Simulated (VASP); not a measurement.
CsCl (space group Fm-3m): the measured cell of entry 9008620 of the Crystallography Open Database is

```cif
data_ClCs
_chemical_formula_sum 'Cs1 Cl1'
_space_group_name_H-M_alt 'P 1'
_space_group_IT_number 1
_cell_length_a 4.96389
_cell_length_b 4.96389
_cell_length_c 4.96389
_cell_angle_alpha 60.000
_cell_angle_beta 60.000
_cell_angle_gamma 60.000
loop_
_space_group_symop_operation_xyz
  'x, y, z'
loop_
_atom_site_label
_atom_site_type_symbol
_atom_site_fract_x
_atom_site_fract_y
_atom_site_fract_z
_atom_site_occupancy
Cs1 Cs 0.00000 0.00000 0.00000 1
Cl1 Cl 0.50000 0.50000 0.50000 1
```

All values below come from PBE GGA with D3 dispersion (Becke-Johnson damping), VASP's PBE PAW potentials (set 64) (plane waves; VASP 6.6.1). Run with 400 eV cut-off, 7×7×7 Γ-centred mesh, tetrahedra with Blöchl corrections, potentials Cs_sv Cl.

The calculation is for a static lattice at zero pressure; the measurement, whose temperature isn't given here, holds thermal and zero-point expansion. The entry's conditions were not checked, so it may have been measured under pressure.

Q: How far does the relaxed conventional cell lie from the measured one?

A: 
|  | measured | computed | difference |
|---|---|---|---|
| a (Å) | 7.020 | 6.974 | -0.7 % |
| V (Å³/atom) | 43.24 | 42.40 | -2.0 % |

The structure comes from a measured CsCl entry (Fm-3m) of the Crystallography Open Database, whose conditions weren't checked. It was relaxed first. Symmetry was kept, so distortions that lower it aren't found.
